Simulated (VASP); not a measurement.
A VASP calculation is set up with these files.

KPOINTS:
```
Automatic mesh
0
gamma
  10 10 10
0 0 0
```

### INCAR
```
# general
SYSTEM = K
PREC   = Accurate
ENCUT  = 480
LREAL  = .FALSE.
LASPH  = .TRUE.

# electronic loop
EDIFF  = 1E-7
NELM   = 100
ALGO   = Normal

# smearing
ISMEAR = 1
SIGMA  = 0.1

# functional
GGA    = PE

# ions
ISIF   = 2

# output
LWAVE  = .FALSE.
LCHARG = .FALSE.
```

File POSCAR:
```
K
1
   -2.6532000000     2.6400000000     2.6532000000
    2.6532000000    -2.6400000000     2.6532000000
    2.6532000000     2.6400000000    -2.6532000000
K
1
Direct
  0.0000000000   0.0000000000   0.0000000000
```

POTCAR, in this order: K_sv (PBE.64 set). Program: vasp_std.

### Question
Translate this PBE calculation to Quantum ESPRESSO's pw.x.

### Answer
One equivalent input (not run):
```
&CONTROL
  calculation = 'scf'
  pseudo_dir = './pseudo'
  outdir = './out'
  tprnfor = .true.
  tstress = .true.
/
&SYSTEM
  ibrav = 0
  nat = 1
  ntyp = 1
  ecutwfc = 74
  occupations = 'smearing'
  smearing = 'methfessel-paxton'
  degauss = 0.00735
  input_dft = 'pbe'
/
&ELECTRONS
  conv_thr = 7.3e-09
  electron_maxstep = 100
/
ATOMIC_SPECIES
  K 39.098 K.upf
CELL_PARAMETERS angstrom
    -2.6532000    2.6400000    2.6532000
     2.6532000   -2.6400000    2.6532000
     2.6532000    2.6400000   -2.6532000
ATOMIC_POSITIONS crystal
  K    0.0000000  0.0000000  0.0000000
K_POINTS automatic
  10 10 10 0 0 0
```
Limits of the translation: the potentials are each code's own (VASP's PAW set, PseudoDojo norm-conserving files in pw.x), so ENCUT and ecutwfc are chosen apart and not converted; conv_thr bounds pw.x's estimated SCF error, while EDIFF bounds the energy change between steps.

The compound is K in the bcc structure. This cell was strained or had an atom moved on purpose.
